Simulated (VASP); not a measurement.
# F₂: screened Coulomb integrals of an active space by constrained RPA

F₂, molecule in box, 2 atoms in the cell. PBE, constrained RPA for the effective Coulomb interaction; PAW potentials F_GW (PBE set).

Target states: HOMO-1 to LUMO+1; Empty bands asked for: 150; Cutoff of the response function (eV): 100.

## Input

INCAR.step1:
```
SYSTEM = F
ALGO     = Normal         ! electronic algorithm
EDIFF    = 1E-7           ! SCF threshold, eV
ENCUT    = 420            ! plane-wave cutoff, eV
GGA      = PE             ! functional
ISMEAR   = -1             ! smearing method
LASPH    = .True.         ! aspherical terms in the spheres
LCHARG   = .False.        ! write CHGCAR
LWAVE    = .True.         ! write WAVECAR
NELM     = 150            ! most SCF steps
PREC     = Accurate       ! precision mode
SIGMA    = 0.02           ! smearing width, eV
```

INCAR.step2, as INCAR.step1 but for:
```
- ALGO = Normal
- NELM = 150
+ ALGO = Exact
+ LOPTICS = .True.
+ NBANDS = 157
+ NELM = 1
```

INCAR.step3:
```
SYSTEM = F
ENCUT = 420 ; PREC = Accurate
ISMEAR = -1 ; SIGMA = 0.02
LASPH = .True. ; GGA = PE
ALGO = CRPA ; NBANDS = 160
ENCUTGW = 100 ; PRECFOCK = Fast
LOCALIZED_BASIS = BLOCH ; LWAVE = .False.
LCHARG = .False. ; NCRPA_BANDS = 6 7 8 9
NTARGET_STATES = 6 7 8 9
```

KPOINTS:
```
k-points
0
Gamma
  1 1 1
```

POSCAR:
```
F
1.0
    6.6700000000      0.0000000000      0.0000000000
    0.0000000000      5.9200000000      0.0000000000
    0.0000000000      0.0000000000      6.0900000000
F
2
Direct
    0.4124587700      0.5358783800      0.4515599300
    0.5875412300      0.4641216200      0.5484400700
```

Commands (each step's output is kept before the next begins):
```
cat potpaw_PBE.64/F_GW/POTCAR > POTCAR
cp INCAR.step1 INCAR
mpirun -np 4 vasp_std > vasp.out
cp INCAR.step2 INCAR
mpirun -np 4 vasp_std > vasp.out
cp INCAR.step3 INCAR
mpirun -np 4 vasp_std > vasp.out
```

## Result

- Screened Coulomb integral, mean over all pairs of target states (eV): 10.22
- Bare Coulomb integral, mean over all pairs (eV): 12.75

Target levels:

| State | Energy (eV) | Occupation |
|---|---|---|
| 1 | -8.72 | 1.00 |
| 2 | -8.72 | 1.00 |
| 3 | -4.63 | 0.00 |
| 4 | -0.41 | 0.00 |

Screened density-density integrals (eV):

| State | 1 | 2 | 3 | 4 |
|---|---|---|---|---|
| 1 | 14.01 | 12.72 | 12.97 | 6.24 |
| 2 | 12.72 | 13.95 | 12.98 | 6.24 |
| 3 | 12.97 | 12.98 | 14.55 | 6.23 |
| 4 | 6.24 | 6.24 | 6.23 | 6.19 |

Screened exchange integrals (eV):

| State | 1 | 2 | 3 | 4 |
|---|---|---|---|---|
| 1 | 14.01 | 0.60 | 0.71 | 0.04 |
| 2 | 0.60 | 13.95 | 0.73 | 0.04 |
| 3 | 0.71 | 0.73 | 14.55 | 0.05 |
| 4 | 0.04 | 0.04 | 0.05 | 6.19 |

Bare density-density integrals (eV):

| State | 1 | 2 | 3 | 4 |
|---|---|---|---|---|
| 1 | 18.09 | 16.71 | 17.26 | 6.62 |
| 2 | 16.71 | 18.00 | 17.24 | 6.62 |
| 3 | 17.26 | 17.24 | 19.25 | 6.60 |
| 4 | 6.62 | 6.62 | 6.60 | 6.56 |

Limits: the cutoff lies under the usual one of these potentials, so the numbers hold a basis-set error; states of equal energy are mixed arbitrarily, so only means over all pairs are fixed, not single integrals; state 4 reaches far out, so the box's size bears on the integrals with it; the molecule sits in a small periodic box, and no larger one was tried.

VASP 6.6.1 took 51 s on 4 cores (AMD EPYC 9R45 (Zen 5)), a shared host.
